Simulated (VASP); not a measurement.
Calculation: LDA (Ceperley-Alder, Perdew-Zunger), VASP's LDA PAW potentials (set 64) (plane waves; VASP).

The input files of a VASP run:

File POSCAR:
```
HgS
1
    4.0412920968    -0.0000000000    -0.0000000000
   -2.0206460483     3.4998613125     0.0000000000
   -0.0000000000    -0.0000000000     9.3140027468
Hg S
3 3
Direct
  0.3145777281   0.0000000000   0.6666670000
  0.9999999999   0.3145777279   0.3333330000
  0.6854222720   0.6854222721   0.0000000000
  0.4797460099   1.0000000000   0.1666670000
  0.0000000001   0.4797460102   0.8333330000
  0.5202539900   0.5202539898   0.5000000000
```

INCAR:
```
# general
SYSTEM   =  HgS
PREC     =  Accurate
ENCUT    =  400
LREAL    =  .FALSE.
LASPH    =  .TRUE.
NBANDS   =  96

# electronic loop
EDIFF    =  1E-7
NELM     =  100
ALGO     =  Normal
LMAXMIX  =  6

# smearing
ISMEAR   =  0
SIGMA    =  0.01

# output
LWAVE    =  .FALSE.
LCHARG   =  .FALSE.
NEDOS    =  1001

# other
LOPTICS  =  .TRUE.
CSHIFT   =  0.1
```

File KPOINTS:
```
Automatic mesh
0
gamma
14 14 6
0 0 0
```

POTCAR, in this order: Hg S (LDA.64 set). Program: vasp_std.

Output of the run:

**OSZICAR**
```
       N       E                     dE             d eps       ncg     rms          rms(c)
DAV:   1     0.420828350734E+03    0.42083E+03   -0.17559E+04 24576   0.425E+02
DAV:   2     0.703149561299E+01   -0.41380E+03   -0.34472E+03 28056   0.150E+02
DAV:   3    -0.192191507343E+02   -0.26251E+02   -0.25816E+02 28832   0.432E+01
DAV:   4    -0.193826401453E+02   -0.16349E+00   -0.16341E+00 28144   0.356E+00
DAV:   5    -0.193831881672E+02   -0.54802E-03   -0.54801E-03 28224   0.193E-01    0.188E+01
DAV:   6    -0.179515873740E+02    0.14316E+01   -0.56443E-01 34280   0.663E+00    0.140E+01
DAV:   7    -0.178762193684E+02    0.75368E-01   -0.23393E-01 28024   0.116E+00    0.445E+00
DAV:   8    -0.178650115411E+02    0.11208E-01   -0.28852E-02 28472   0.715E-01    0.568E-01
DAV:   9    -0.178646533819E+02    0.35816E-03   -0.23705E-03 28400   0.173E-01    0.160E-01
DAV:  10    -0.178646234249E+02    0.29957E-04   -0.12245E-04 27744   0.419E-02    0.897E-02
DAV:  11    -0.178646199714E+02    0.34535E-05   -0.23732E-05 28544   0.144E-02    0.255E-02
DAV:  12    -0.178646194727E+02    0.49863E-06   -0.11843E-06 27976   0.336E-03    0.656E-03
DAV:  13    -0.178646195524E+02   -0.79691E-07   -0.12594E-07 26544   0.969E-04
   1 F= -.17864620E+02 E0= -.17864620E+02  d E =-.254524E-27
 imaginary and real dielectric function
```

OUTCAR:
```
------------------------ aborting loop because EDIFF is reached ----------------------------------------
  FORCE on cell =-STRESS in cart. coord.  units (eV):
  Direction    XX          YY          ZZ          XY          YZ          ZX
  --------------------------------------------------------------------------------------
  Total       -0.0344653     -0.0344653     -0.0363072     -0.0000000      0.0000000      0.0000000
  in kB       -0.4191658     -0.4191657     -0.4415657     -0.0000000      0.0000000      0.0000000
  external PRESSURE =      -0.4266324 kB  Pullay stress =       0.0000000 kB
  volume of cell :      131.74
      direct lattice vectors                 reciprocal lattice vectors
     4.041292097  0.000000000  0.000000000     0.247445613  0.142862804  0.000000000
    -2.020646048  3.499861313  0.000000000     0.000000000  0.285725608  0.000000000
     0.000000000  0.000000000  9.314002747     0.000000000  0.000000000  0.107365225
  FREE ENERGIE OF THE ION-ELECTRON SYSTEM (eV)
  ---------------------------------------------------
  free  energy   TOTEN  =       -17.8646195524 eV

  energy  without entropy=      -17.8646195524  energy(sigma->0) =      -17.86461955

 plasma frequency squared (from intraband transitions) (eV^2)
  --------------------------------------------------------------------------------------
       0.000       0.000      -0.000
       0.000       0.000       0.000
      -0.000       0.000       0.000

 plasma frequency squared (from interband transitions, int dw w eps(2)(w)) (eV^2)
  --------------------------------------------------------------------------------------
     444.030       0.000       0.000       0.000       0.000       0.000
       0.000      -0.000     444.030       0.000       0.000       0.000
       0.000      -0.000       0.000      -0.000     443.279       0.000
```
(Selected blocks of OUTCAR.)

File OUTCAR:
```
 val. band max:        2.9051613075   @ k =   0.0714   0.0000   0.3333

 cond. band min:       3.8366094497   @ k =   0.0000   0.0000   0.0000


 Fermi energy:         2.9780201144

 k-point     1 :       0.0000    0.0000    0.0000
  band No.  band energies     occupation
      1     -10.6949      2.00000
      2      -9.6784      2.00000
      3      -9.6783      2.00000
      4      -4.5531      2.00000
      5      -4.5531      2.00000
      6      -4.1648      2.00000
      7      -4.1559      2.00000
      8      -4.1559      2.00000
      9      -3.8151      2.00000
     10      -3.6252      2.00000
     11      -3.5873      2.00000
     12      -3.5872      2.00000
     13      -3.3575      2.00000
     14      -3.3575      2.00000
     15      -3.2001      2.00000
     16      -3.2001      2.00000
     17      -3.1861      2.00000
     18      -3.1591      2.00000
     19      -1.5162      2.00000
     20      -1.5162      2.00000
     21       0.9695      2.00000
     22       1.3882      2.00000
     23       1.3882      2.00000
     24       1.5924      2.00000
     25       2.4490      2.00000
     26       2.8479      2.00000
     27       2.8479      2.00000
     28       3.8366      0.00000
     29       5.9307      0.00000
     30       5.9308      0.00000
     31       7.8229      0.00000
     32       7.8230      0.00000
     33       8.5123      0.00000
     34       9.3268      0.00000
     35       9.3268      0.00000
     36      10.3335      0.00000
     37      11.3753      0.00000
     38      12.1168      0.00000
     39      12.1168      0.00000
     40      12.6991      0.00000
     41      12.6991      0.00000
     42      12.9218      0.00000
     43      13.1142      0.00000
     44      13.1142      0.00000
     45      13.5527      0.00000
     46      15.1993      0.00000
     47      15.1993      0.00000
     48      15.6610      0.00000
     49      15.6964      0.00000
     50      15.9998      0.00000
     51      15.9998      0.00000
...
```

Unless said otherwise, spin-orbit coupling is left out, though it shifts the bands of the heavy elements here.

The structure comes from a computed database's HgS entry (P3_221), a phase known from measurement. It was relaxed first, which changed the volume by -20 %.
